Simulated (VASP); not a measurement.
VASP runs on BaSnO₃ (space group Pm-3m) share one base input (PBE GGA, plane waves, VASP's PBE PAW potentials (set 64)) and change the settings named in each case.

File POSCAR:
```
BaSnO3
1
    4.0398830000     0.0000000000     0.0000000000
    0.0000000000     4.0398830000     0.0000000000
    0.0000000000     0.0000000000     4.0398830000
Ba Sn O
1 1 3
Direct
  0.5000000000   0.5000000000   0.5000000000
  0.0000000000   0.0000000000   0.0000000000
  0.0000000000   0.5000000000   0.0000000000
  0.5000000000   0.0000000000   0.0000000000
  0.0000000000   0.0000000000   0.5000000000
```

File KPOINTS:
```
Automatic
0
G
 8 8 8
```

### INCAR
```
# general
SYSTEM  = BaSnO3
PREC    = Accurate
ENCUT   = 400
LREAL   = .False.   # projection in real space or not
LASPH   = .True.

# electronic loop
EDIFF   = 1E-6   # SCF stop (eV)
NELM    = 100   # most electronic steps
ALGO    = Normal
LMAXMIX = 4

# smearing
ISMEAR  = -1   # Fermi-Dirac
SIGMA   = 0.02

# functional
GGA     = PE   # PBE

# ions
ISIF    = 2   # forces and stress, cell fixed

# output
LWAVE   = .False.
LCHARG  = .False.
```

POTCAR, in this order: Ba_sv Sn_d O (PBE.64 set). Program: vasp_std.

```tsv
change	E(σ→0) (eV/atom)	pressure (GPa)	gap on the mesh (eV)
base run	-6.2176	14.45	1.69
GGA removed, POTCAR Ba_sv Sn_d O (LDA.64 set)	-7.0917	3.54	1.57
GGA = PS	-6.6451	?	?
GGA = RP	-5.7907	18.85	1.76
GGA = RE	-5.8498	17.65	1.74
GGA removed, LMIXTAU = .TRUE., METAGGA = R2SCAN	-16.2361	10.39	2.47
GGA = 91	-6.2823	?	?
```

Q: Some entries are withheld; supply them.

A: 
- GGA = 91, pressure (GPa): 14.10
- GGA = 91, gap on the mesh (eV): 1.73
- GGA = PS, pressure (GPa): 7.87
- GGA = PS, gap on the mesh (eV): 1.59

Energies of different potentials or functionals have different zeros.  Unless said otherwise, spin-orbit coupling is left out, though it shifts the bands of the heavy elements here. At 400 eV the pressure can carry a Pulay error.

Left out are runs that ran out of time, are held back, or changed the cell or the kind of run, fixed moments of cells without a moment, rows past the twelfth, gaps on odd meshes, pressures of charged cells and columns that move by less than the noise.

The structure comes from a computed database's BaSnO3 entry; how it stands against other phases isn't given here. The cell was not relaxed at this level, its lattice was scaled by up to 2.5 %.
